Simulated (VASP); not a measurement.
OSZICAR of a VASP run on NbAs (relaxed from the NbAs structure, space group I4_1md):

OSZICAR:
```
       N       E                     dE             d eps       ncg     rms          rms(c)
DAV:   1     0.300713642837E+03    0.30071E+03   -0.17091E+04  5592   0.132E+03
DAV:   2    -0.744700660202E+01   -0.30816E+03   -0.30300E+03  6778   0.487E+02
DAV:   3    -0.329135131160E+02   -0.25467E+02   -0.25174E+02 10048   0.103E+02
DAV:   4    -0.344464526964E+02   -0.15329E+01   -0.15293E+01  8198   0.230E+01
DAV:   5    -0.345071292792E+02   -0.60677E-01   -0.60553E-01  9290   0.454E+00    0.111E+01
DAV:   6    -0.325346942897E+02    0.19724E+01   -0.10795E+01  8152   0.204E+01    0.310E+00
DAV:   7    -0.325382703069E+02   -0.35760E-02   -0.50684E-01  9326   0.392E+00    0.196E+00
DAV:   8    -0.325304309455E+02    0.78394E-02   -0.55302E-02  7492   0.154E+00    0.459E-01
DAV:   9    -0.325306306111E+02   -0.19967E-03   -0.84695E-03  9646   0.714E-01    0.233E-01
DAV:  10    -0.325308535228E+02   -0.22291E-03   -0.77401E-04  7046   0.275E-01    0.265E-02
DAV:  11    -0.325308413019E+02    0.12221E-04   -0.15393E-04  8344   0.694E-02    0.127E-02
DAV:  12    -0.325308372042E+02    0.40977E-05   -0.74553E-06  7106   0.268E-02    0.457E-03
DAV:  13    -0.325308366037E+02    0.60052E-06   -0.39224E-07  5034   0.587E-03
   1 F= -.32530837E+02 E0= -.32530877E+02  d E =-.325308E+02
       N       E                     dE             d eps       ncg     rms          rms(c)
DAV:   1    -0.325336695306E+02   -0.28323E-02   -0.13650E-01  6264   0.346E+00    0.297E-01
DAV:   2    -0.325318559291E+02    0.18136E-02   -0.79601E-03  7312   0.760E-01    0.152E-01
DAV:   3    -0.325311893629E+02    0.66657E-03   -0.28919E-03  8324   0.460E-01    0.619E-02
DAV:   4    -0.325311905890E+02   -0.12261E-05   -0.49186E-04  9260   0.167E-01    0.203E-02
DAV:   5    -0.325311890766E+02    0.15124E-05   -0.74071E-05 10728   0.688E-02    0.203E-02
DAV:   6    -0.325311953591E+02   -0.62825E-05   -0.80345E-06  7830   0.186E-02    0.989E-03
DAV:   7    -0.325311957204E+02   -0.36135E-06   -0.71579E-06  6970   0.171E-02
   2 F= -.32531196E+02 E0= -.32531255E+02  d E =-.359117E-03
       N       E                     dE             d eps       ncg     rms          rms(c)
DAV:   1    -0.325312182982E+02   -0.22939E-04   -0.10240E-03  6480   0.299E-01    0.259E-02
DAV:   2    -0.325312050838E+02    0.13214E-04   -0.59663E-05  7344   0.656E-02    0.133E-02
DAV:   3    -0.325312001095E+02    0.49743E-05   -0.21327E-05  8250   0.393E-02    0.512E-03
DAV:   4    -0.325311996320E+02    0.47745E-06   -0.27610E-06  5222   0.140E-02
   3 F= -.32531200E+02 E0= -.32531257E+02  d E =-.363028E-03
       N       E                     dE             d eps       ncg     rms          rms(c)
DAV:   1    -0.325320774913E+02   -0.87738E-03   -0.45400E-02  6512   0.223E+00    0.198E-01
DAV:   2    -0.325314333812E+02    0.64411E-03   -0.36124E-03  7626   0.581E-01    0.889E-02
DAV:   3    -0.325312452428E+02    0.18814E-03   -0.82644E-04 10002   0.247E-01    0.366E-02
DAV:   4    -0.325312422782E+02    0.29646E-05   -0.20058E-04  8874   0.882E-02    0.139E-02
DAV:   5    -0.325312391060E+02    0.31722E-05   -0.42637E-05 11076   0.505E-02    0.141E-02
DAV:   6    -0.325312389334E+02    0.17263E-06   -0.80996E-06  8062   0.213E-02
   4 F= -.32531239E+02 E0= -.32531308E+02  d E =-.393014E-04
       N       E                     dE             d eps       ncg     rms          rms(c)
DAV:   1    -0.325313914483E+02   -0.15234E-03   -0.70183E-03  6498   0.875E-01    0.796E-02
DAV:   2    -0.325312879634E+02    0.10348E-03   -0.58570E-04  7716   0.232E-01    0.360E-02
DAV:   3    -0.325312574485E+02    0.30515E-04   -0.11450E-04 10172   0.918E-02    0.132E-02
DAV:   4    -0.325312589174E+02   -0.14689E-05   -0.26445E-05  8732   0.303E-02    0.503E-03
DAV:   5    -0.325312592549E+02   -0.33747E-06   -0.43333E-06  5980   0.184E-02
   5 F= -.32531259E+02 E0= -.32531324E+02  d E =-.596229E-04
```

### Question
Which electronic solver shows in the log?

### Answer
It is blocked Davidson (ALGO = Normal, or the opening steps of other solvers). The INCAR had ALGO = Normal.

### Question
Can the final energy be trusted as converged?

### Answer
The run converged. It stopped with EDIFF = 1E-6, NELM = 100, NSW = 60 and EDIFFG = -0.02 after 5 ionic steps (PBE GGA, plane waves, VASP's PBE PAW potentials (set 64)).

NbAs is the compound that gives the NbAs type (I4_1md) its name, so this is its known phase. This run relaxes it. Symmetry was kept, so distortions that lower it aren't found. The start is the result of an earlier pass.
